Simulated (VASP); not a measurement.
# Sound and unsound inputs on Nb, part 2 of 3

Which changes to a sound input spoil a run on Nb, which are harmless, and which give a warning? All runs use PBE. The start is a cell from a database of measured crystal structures.

VASP 6.6.1; PBE; plane waves and PAW (Nb_sv).

Still holding for the runs below: This run has no spin polarisation. Its electron count is odd, so without a moment it is a metal by construction. The k-mesh is coarse for a metal.

So far. Step 5 (A single point (PBE), changed input): Energy and pressure equal those of the reference run, within 0.01 meV an atom and 0.01 GPa. Step 5 (A single point (PBE), changed input): The run ends at a pressure of 0.19 GPa.

### 6. Full relaxation (PBE), changed input

Properties are meant for the cell that this level of theory prefers, so cell and atoms are relaxed first (ISIF = 3) until forces and stress are small; EDIFFG sets the threshold. Some settings are moved from the usual, to see what they do.

INCAR reads:

```
SYSTEM = Nb
PREC = Accurate
ENCUT = 700
EDIFF = 1E-06
NELM = 100
ISMEAR = -1
SIGMA = 0.05
LREAL = .FALSE.
ALGO = Normal
GGA = PE
NBANDS = 12
LASPH = .TRUE.
LORBIT = 11
LWAVE = .FALSE.
LCHARG = .FALSE.
KPAR = 2
IBRION = 2
NSW = 60
ISIF = 3
EDIFFG = -0.01
IMIX = 1
AMIX = 0.1
```

POSCAR reads:

```
Nb
1.0
   -1.6506050000      1.6506050000      1.6506050000
    1.6506050000     -1.6506050000      1.6506050000
    1.6506050000      1.6506050000     -1.6506050000
Nb
1
Direct
    0.0000000000      0.0000000000      0.0000000000
```

KPOINTS reads:

```
Automatic mesh
0
Gamma
9 9 9
0 0 0
```

The projector-augmented-wave data sets are Nb_sv (PBE family, release 64).

Started as:

```sh
mpirun -np 2 vasp_std
```

What it wrote:

```text
[... set-up lines as in an earlier step ...]
 entering main loop
       N       E                     dE             d eps       ncg     rms          rms(c)
DAV:   1     0.146079146094E+03    0.14608E+03   -0.86703E+03   840   0.138E+03
DAV:   2    -0.384132586678E+01   -0.14992E+03   -0.14434E+03   880   0.448E+02
DAV:   3    -0.101685560548E+02   -0.63272E+01   -0.59187E+01  1184   0.806E+01
DAV:   4    -0.106295546186E+02   -0.46100E+00   -0.45735E+00  1248   0.189E+01
DAV:   5    -0.106457839018E+02   -0.16229E-01   -0.16226E-01  1184   0.310E+00    0.710E+00
DAV:   6    -0.105195416348E+02    0.12624E+00   -0.41088E-02  1356   0.255E+00    0.589E+00
DAV:   7    -0.104304668836E+02    0.89075E-01   -0.25779E-02  1364   0.206E+00    0.490E+00
DAV:   8    -0.103678968327E+02    0.62570E-01   -0.18139E-02  1392   0.173E+00    0.408E+00
DAV:   9    -0.103241537422E+02    0.43743E-01   -0.12752E-02  1372   0.145E+00    0.341E+00
DAV:  10    -0.102937423439E+02    0.30411E-01   -0.90649E-03  1392   0.123E+00    0.287E+00
DAV:  11    -0.102727248220E+02    0.21018E-01   -0.63816E-03  1384   0.103E+00    0.242E+00
DAV:  12    -0.102582954158E+02    0.14429E-01   -0.45398E-03  1384   0.872E-01    0.205E+00
DAV:  13    -0.102484680576E+02    0.98274E-02   -0.32184E-03  1388   0.737E-01    0.175E+00
DAV:  14    -0.102418391856E+02    0.66289E-02   -0.22877E-03  1384   0.624E-01    0.150E+00
DAV:  15    -0.102374222843E+02    0.44169E-02   -0.16317E-03  1384   0.529E-01    0.130E+00
DAV:  16    -0.102345261420E+02    0.28961E-02   -0.11660E-03  1388   0.449E-01    0.113E+00
DAV:  17    -0.102326684811E+02    0.18577E-02   -0.83642E-04  1388   0.382E-01    0.987E-01
DAV:  18    -0.102315138247E+02    0.11547E-02   -0.60029E-04  1388   0.325E-01    0.871E-01
DAV:  19    -0.102308302408E+02    0.68358E-03   -0.43567E-04  1380   0.278E-01    0.773E-01
DAV:  20    -0.102304579744E+02    0.37227E-03   -0.31482E-04  1388   0.238E-01    0.690E-01
DAV:  21    -0.102302876155E+02    0.17036E-03   -0.23059E-04  1376   0.204E-01    0.619E-01
DAV:  22    -0.102302448819E+02    0.42734E-04   -0.16863E-04  1364   0.176E-01    0.558E-01
DAV:  23    -0.102302798407E+02   -0.34959E-04   -0.12611E-04  1376   0.152E-01    0.505E-01
DAV:  24    -0.102303591400E+02   -0.79299E-04   -0.92100E-05  1352   0.132E-01    0.458E-01
DAV:  25    -0.102304609909E+02   -0.10185E-03   -0.70412E-05  1372   0.115E-01    0.416E-01
DAV:  26    -0.102305714182E+02   -0.11043E-03   -0.51851E-05  1336   0.100E-01    0.379E-01
DAV:  27    -0.102306817429E+02   -0.11032E-03   -0.40511E-05  1356   0.881E-02    0.346E-01
DAV:  28    -0.102307868386E+02   -0.10510E-03   -0.30204E-05  1336   0.772E-02    0.316E-01
DAV:  29    -0.102308839097E+02   -0.97071E-04   -0.24038E-05  1352   0.684E-02    0.288E-01
DAV:  30    -0.102309716858E+02   -0.87776E-04   -0.18077E-05  1324   0.604E-02    0.264E-01
[...]
DAV:  48    -0.102315026581E+02   -0.54510E-05   -0.77277E-07   544   0.132E-02    0.517E-02
DAV:  49    -0.102315072885E+02   -0.46304E-05   -0.63270E-07   492   0.123E-02    0.471E-02
DAV:  50    -0.102315112247E+02   -0.39362E-05   -0.59209E-07   480   0.119E-02    0.430E-02
DAV:  51    -0.102315145778E+02   -0.33531E-05   -0.53488E-07   472   0.110E-02    0.392E-02
DAV:  52    -0.102315174332E+02   -0.28554E-05   -0.40513E-07   492   0.101E-02    0.357E-02
DAV:  53    -0.102315198662E+02   -0.24329E-05   -0.35154E-07   444   0.943E-03    0.326E-02
DAV:  54    -0.102315219425E+02   -0.20764E-05   -0.29879E-07   420   0.871E-03    0.297E-02
DAV:  55    -0.102315237156E+02   -0.17731E-05   -0.25944E-07   420   0.817E-03    0.271E-02
DAV:  56    -0.102315252332E+02   -0.15176E-05   -0.22490E-07   420   0.749E-03    0.246E-02
DAV:  57    -0.102315265330E+02   -0.12998E-05   -0.19142E-07   420   0.699E-03    0.225E-02
DAV:  58    -0.102315276494E+02   -0.11164E-05   -0.16558E-07   420   0.636E-03    0.205E-02
DAV:  59    -0.102315286078E+02   -0.95845E-06   -0.13792E-07   420   0.587E-03
   1 F= -.10231529E+02 E0= -.10225575E+02  d E =-.102315E+02
 curvature:   0.00 expect dE= 0.000E+00 dE for cont linesearch  0.000E+00
 trial: gam= 0.00000 g(F)=  0.826E-61 g(S)=  0.890E-03 ort = 0.000E+00 (trialstep = 0.100E+01)
 search vector abs. value=  0.890E-03
 bond charge predicted
       N       E                     dE             d eps       ncg     rms          rms(c)
DAV:   1    -0.102496141578E+02   -0.18087E-01   -0.50159E-01  1124   0.103E+01    0.107E+00
DAV:   2    -0.102450970634E+02    0.45171E-02   -0.18209E-02  1012   0.146E+00    0.941E-01
DAV:   3    -0.102403990782E+02    0.46980E-02   -0.20081E-03  1380   0.547E-01    0.754E-01
DAV:   4    -0.102371613489E+02    0.32377E-02   -0.13109E-03  1424   0.394E-01    0.599E-01
DAV:   5    -0.102349749840E+02    0.21864E-02   -0.85836E-04  1444   0.321E-01    0.474E-01
DAV:   6    -0.102335095831E+02    0.14654E-02   -0.60610E-04  1416   0.267E-01    0.373E-01
DAV:   7    -0.102325396603E+02    0.96992E-03   -0.43476E-04  1428   0.223E-01    0.291E-01
DAV:   8    -0.102319090308E+02    0.63063E-03   -0.31255E-04  1432   0.186E-01    0.226E-01
DAV:   9    -0.102315091325E+02    0.39990E-03   -0.22219E-04  1420   0.155E-01    0.175E-01
DAV:  10    -0.102312648428E+02    0.24429E-03   -0.16099E-04  1392   0.130E-01    0.136E-01
DAV:  11    -0.102311244848E+02    0.14036E-03   -0.11691E-04  1428   0.109E-01    0.107E-01
DAV:  12    -0.102310523719E+02    0.72113E-04   -0.83388E-05  1412   0.906E-02    0.868E-02
DAV:  13    -0.102310241554E+02    0.28217E-04   -0.61474E-05  1424   0.764E-02    0.743E-02
DAV:  14    -0.102310233508E+02    0.80460E-06   -0.44669E-05  1396   0.639E-02    0.676E-02
DAV:  15    -0.102310388318E+02   -0.15481E-04   -0.32554E-05  1432   0.535E-02    0.646E-02
DAV:  16    -0.102310632120E+02   -0.24380E-04   -0.23942E-05  1388   0.450E-02    0.634E-02
DAV:  17    -0.102310916994E+02   -0.28487E-04   -0.17985E-05  1416   0.382E-02    0.630E-02
DAV:  18    -0.102311212484E+02   -0.29549E-04   -0.13255E-05  1400   0.321E-02    0.626E-02
DAV:  19    -0.102311499807E+02   -0.28732E-04   -0.97979E-06  1380   0.272E-02    0.620E-02
DAV:  20    -0.102311768171E+02   -0.26836E-04   -0.74306E-06  1328   0.233E-02    0.609E-02
DAV:  21    -0.102312012109E+02   -0.24394E-04   -0.55942E-06  1316   0.202E-02    0.595E-02
DAV:  22    -0.102312229592E+02   -0.21748E-04   -0.44643E-06  1316   0.175E-02    0.577E-02
DAV:  23    -0.102312420498E+02   -0.19091E-04   -0.31982E-06  1244   0.151E-02    0.555E-02
DAV:  24    -0.102312586153E+02   -0.16566E-04   -0.28154E-06  1152   0.137E-02    0.532E-02
DAV:  25    -0.102312728586E+02   -0.14243E-04   -0.22235E-06  1144   0.123E-02    0.508E-02
DAV:  26    -0.102312850132E+02   -0.12155E-04   -0.20693E-06  1036   0.113E-02    0.482E-02
DAV:  27    -0.102312953214E+02   -0.10308E-04   -0.15378E-06   980   0.103E-02    0.456E-02
DAV:  28    -0.102313040218E+02   -0.87004E-05   -0.14848E-06   944   0.961E-03    0.431E-02
DAV:  29    -0.102313113153E+02   -0.72935E-05   -0.98870E-07   824   0.857E-03    0.404E-02
DAV:  30    -0.102313173891E+02   -0.60739E-05   -0.82138E-07   672   0.835E-03    0.378E-02
DAV:  31    -0.102313224591E+02   -0.50699E-05   -0.11248E-06   764   0.848E-03    0.356E-02
DAV:  32    -0.102313266545E+02   -0.41954E-05   -0.61369E-07   596   0.695E-03    0.330E-02
DAV:  33    -0.102313301124E+02   -0.34579E-05   -0.62361E-07   640   0.729E-03    0.309E-02
DAV:  34    -0.102313329531E+02   -0.28407E-05   -0.48502E-07   556   0.683E-03    0.286E-02
DAV:  35    -0.102313352790E+02   -0.23259E-05   -0.51262E-07   516   0.701E-03    0.266E-02
DAV:  36    -0.102313371757E+02   -0.18967E-05   -0.42939E-07   504   0.673E-03    0.245E-02
DAV:  37    -0.102313387204E+02   -0.15447E-05   -0.49253E-07   540   0.687E-03    0.228E-02
DAV:  38    -0.102313399784E+02   -0.12581E-05   -0.43424E-07   540   0.610E-03    0.212E-02
DAV:  39    -0.102313409874E+02   -0.10090E-05   -0.28987E-07   480   0.577E-03    0.196E-02
DAV:  40    -0.102313417938E+02   -0.80636E-06   -0.25399E-07   432   0.532E-03
   2 F= -.10231342E+02 E0= -.10225301E+02  d E =0.186814E-03
[...]
3 F= -.10231749E+02 E0= -.10225755E+02  d E =-.220628E-03
[...]
4 F= -.10231744E+02 E0= -.10225755E+02  d E =-.215733E-03
[...]
5 F= -.10231655E+02 E0= -.10225684E+02  d E =-.126705E-03
[...]
6 F= -.10231591E+02 E0= -.10225629E+02  d E =-.628490E-04
 curvature:  -0.20 expect dE=-0.961E-05 dE for cont linesearch -0.961E-05
 ZBRENT: bisectioning
 opt :   0.0448  next Energy=   -10.231598 (dE=-0.698E-04)
 bond charge predicted
       N       E                     dE             d eps       ncg     rms          rms(c)
DAV:   1    -0.102316022080E+02   -0.10234E-04   -0.92073E-04  1048   0.451E-01    0.482E-02
DAV:   2    -0.102315857005E+02    0.16507E-04   -0.35978E-05  1036   0.721E-02    0.407E-02
DAV:   3    -0.102315719169E+02    0.13784E-04   -0.93888E-06  1392   0.333E-02    0.311E-02
DAV:   4    -0.102315638774E+02    0.80394E-05   -0.62463E-06  1340   0.261E-02    0.240E-02
DAV:   5    -0.102315596740E+02    0.42034E-05   -0.44003E-06  1296   0.218E-02    0.190E-02
DAV:   6    -0.102315579246E+02    0.17494E-05   -0.29081E-06  1040   0.182E-02    0.161E-02
DAV:   7    -0.102315577269E+02    0.19775E-06   -0.27768E-06  1108   0.156E-02
   7 F= -.10231558E+02 E0= -.10225600E+02  d E =-.291190E-04
 curvature:  -0.14 expect dE=-0.247E-06 dE for cont linesearch -0.247E-06
 trial: gam=-0.04203 g(F)=  0.600E-61 g(S)=  0.172E-05 ort = 0.391E-04 (trialstep = 0.809E+00)
 search vector abs. value=  0.343E-08
 reached required accuracy - stopping structural energy minimisation
```

Elapsed: 1.7 min, on 2 MPI ranks of Intel Xeon Platinum 8259CL at 2.50GHz (Skylake/Cascade Lake), shared host; peak memory 0.3 GiB.

OUTCAR, selected parts (step 6):

```text
   ENCUT  =  700.0 eV  51.45 Ry    7.17 a.u.   6.17  6.17  6.17*2*pi/ulx,y,z

   NELECT =      13.0000    total number of electrons

 E-fermi :  11.1973

 k-point     1 :       0.0000    0.0000    0.0000
  band No.  band energies     occupation
      1     -43.1636      2.00000
      2     -18.4624      2.00000
      3     -18.4624      2.00000
      4     -18.4624      2.00000
      5       5.2490      2.00000
      6      11.5617      0.00137
      7      11.5617      0.00137
      8      11.5617      0.00137
      9      14.4743      0.00000
     10      14.4743      0.00000
    ...

  Total        0.0034481      0.0034481      0.0034481     -0.0000000      0.0000000     -0.0000000
  in kB        0.3069565      0.3069565      0.3069565     -0.0000000      0.0000000     -0.0000000
  external PRESSURE =       0.3069565 kB  Pullay stress =       0.0000000 kB

 POSITION                                       TOTAL-FORCE (eV/Angst)
 -----------------------------------------------------------------------------------
      0.00000      0.00000     -0.00000        -0.000000      0.000000      0.000000
 -----------------------------------------------------------------------------------
    total drift:                               -0.000000     -0.000000     -0.000000

  FREE ENERGIE OF THE ION-ELECTRON SYSTEM (eV)
  ---------------------------------------------------
  free  energy   TOTEN  =       -10.2315577269 eV

  energy  without entropy=      -10.2196417244  energy(sigma->0) =      -10.22559973

 reached required accuracy - stopping structural energy minimisation

[... 5 parts as in an earlier step ...]

[... 11 further parts left out ...]
```

CONTCAR:

```
Nb
   1.00000000000000
    -1.6508847118852399    1.6508847118852399    1.6508847118852399
     1.6508847118852399   -1.6508847118852399    1.6508847118852399
     1.6508847118852399    1.6508847118852399   -1.6508847118852399
  Nb
     1
Direct
     0.0000000000000000    0.0000000000000000    0.0000000000000000
```

IMIX and AMIX act on the way to self-consistency or on speed; a fully converged result doesn't depend on them, though slow mixing can meet EDIFF with the stress still off. The run keeps the 48 symmetry operations of its start, so it cannot find a distortion of lower symmetry.

Little changed from the start: no atom moved by 0.005 Å and no cell edge by 0.1 %.

Numbers from this step:

```yaml
energy_at_zero_smearing: -10.23 eV
fermi_energy: 11.20 eV
pressure: 0.03070 GPa
scf_cycles_over_all_ionic_steps: 172
```

It ends with forces that vanish by symmetry and a pressure of 0.03 GPa.

### 7. Relaxing cell and atoms (PBE), changed input

This run is made with a changed input; what comes of it follows.

INCAR reads:

```
SYSTEM = Nb
PREC = Accurate
ENCUT = 400
EDIFF = 1E-06
NELM = 95
ISMEAR = -1
SIGMA = 0.05
LREAL = .FALSE.
ALGO = Normal
GGA = PE
NBANDS = 12
LASPH = .TRUE.
LORBIT = 11
LWAVE = .FALSE.
LCHARG = .FALSE.
KPAR = 2
IBRION = 2
NSW = 30
ISIF = 3
EDIFFG = -0.01
ICHARG = 11
```

POSCAR is that of step 6.

KPOINTS is that of step 6.

Started as:

```sh
mpirun -np 2 vasp_std
```

What it wrote:

```text
[banner, memory and clock lines left out]
[...]
LDA part: xc-table for (Slater+PW92), standard interpolation
 WARNING: stress and forces are not correct
 POSCAR, INCAR and KPOINTS ok, starting setup
[...]
WARNING: CHGCAR is incomplete
|                                                                             |
|     EEEEEEE  RRRRRR   RRRRRR   OOOOOOO  RRRRRR      ###     ###     ###     |
|     E        R     R  R     R  O     O  R     R     ###     ###     ###     |
|     E        R     R  R     R  O     O  R     R     ###     ###     ###     |
|     EEEEE    RRRRRR   RRRRRR   O     O  RRRRRR       #       #       #      |
|     E        R   R    R   R    O     O  R   R                               |
|     E        R    R   R    R   O     O  R    R      ###     ###     ###     |
|     EEEEEEE  R     R  R     R  OOOOOOO  R     R     ###     ###     ###     |
|                                                                             |
|     ERROR: charge density could not be read from file CHGCAR for            |
|     ICHARG>10                                                               |
|                                                                             |
|       ---->  I REFUSE TO CONTINUE WITH THIS SICK JOB ... BYE!!! <----       |
|                                                                             |

1
1

[... 1 part as in an earlier step ...]
```

Elapsed: 2.8 s, on 2 MPI ranks.

The input was rejected at the start.

VASP's message: “ERROR: charge density could not be read from file CHGCAR for ICHARG>10”. No number of this run is used.

The fault in the input: density file missing or never updated (ICHARG = 11). ICHARG = 11 needs the CHGCAR of a converged run, and 12 never updates the atomic density.

### 8. A single point (PBE), changed input, try 2

A single point gives energy, forces and stress at these settings. Some settings are moved from the usual, to see what they do.

Changes to INCAR since step 7:

```diff
@@ -4,3 +4,3 @@
 EDIFF = 1E-06
-NELM = 95
+NELM = 100
 ISMEAR = -1
@@ -16,6 +16,3 @@
 KPAR = 2
-IBRION = 2
-NSW = 30
-ISIF = 3
-EDIFFG = -0.01
-ICHARG = 11
+ISIF = 2
+ISYM = 1
```

POSCAR is that of step 7.

KPOINTS is that of step 7.

Started as:

```sh
mpirun -np 2 vasp_std
```

What it wrote:

```text
[... set-up lines as in an earlier step ...]
 entering main loop
       N       E                     dE             d eps       ncg     rms          rms(c)
[... 5 cycles as in an earlier step ...]
DAV:   6    -0.102710664587E+02    0.37533E+00   -0.56717E-01  1336   0.915E+00    0.261E+00
DAV:   7    -0.102241849851E+02    0.46881E-01   -0.17974E-01  1380   0.510E+00    0.929E-01
DAV:   8    -0.102285942946E+02   -0.44093E-02   -0.10484E-02   996   0.133E+00    0.555E-02
DAV:   9    -0.102286338036E+02   -0.39509E-04   -0.73672E-04  1360   0.261E-01    0.339E-02
DAV:  10    -0.102286459625E+02   -0.12159E-04   -0.17786E-05  1020   0.545E-02    0.102E-02
DAV:  11    -0.102286384596E+02    0.75029E-05   -0.26512E-06  1032   0.244E-02    0.227E-03
DAV:  12    -0.102286384703E+02   -0.10657E-07   -0.92828E-08   624   0.390E-03
   1 F= -.10228638E+02 E0= -.10222688E+02  d E =-.119007E-01
```

Elapsed: 4 s, on 2 MPI ranks; peak memory 0.22 GiB; 6.9 s of CPU time.

OUTCAR, selected parts (step 8):

```text
   NELECT =      13.0000    total number of electrons

 E-fermi :  11.2086

  Total        0.0216653      0.0216653      0.0216653      0.0000000      0.0000000     -0.0000000
  in kB        1.9296841      1.9296841      1.9296841      0.0000000      0.0000000     -0.0000000
  external PRESSURE =       1.9296841 kB  Pullay stress =       0.0000000 kB

 POSITION                                       TOTAL-FORCE (eV/Angst)
 -----------------------------------------------------------------------------------
      0.00000      0.00000      0.00000         0.000000      0.000000     -0.000000
 -----------------------------------------------------------------------------------
    total drift:                                0.000000     -0.000000     -0.000000

  FREE ENERGIE OF THE ION-ELECTRON SYSTEM (eV)
  ---------------------------------------------------
  free  energy   TOTEN  =       -10.2286384703 eV

  energy  without entropy=      -10.2167377284  energy(sigma->0) =      -10.22268810

[... 16 parts as in an earlier step ...]

[... 2 further parts left out ...]
```

Numbers from this step:

```yaml
scf_cycles: 12
energy_at_zero_smearing: -10.22 eV
fermi_energy: 11.21 eV
pressure: 0.1930 GPa
```

Energy and pressure equal those of the reference run, within 0.01 meV an atom and 0.01 GPa.

The run ends at a pressure of 0.19 GPa.

(Part 2 of 3 ends here.)

[Lines on the potential files, build, host, timing and source positions are cut from VASP's logs without a mark.]

[Logs are printed without paths, hosts, clocks, repeated set-up lines and the standing remarks that a program may print on its own settings, such as how far it seeks lower states.]

[Hosts, paths, dates, database ids (printed as entryN), source tags and the programs' standing remarks are cut or masked in the printed files.]

[A measured line is paired with the nearest computed mode of its activity, which favours agreement.]

[In band tables of VASP the shares of atoms and orbitals are scaled to a sum of 1 inside the atoms' spheres.]
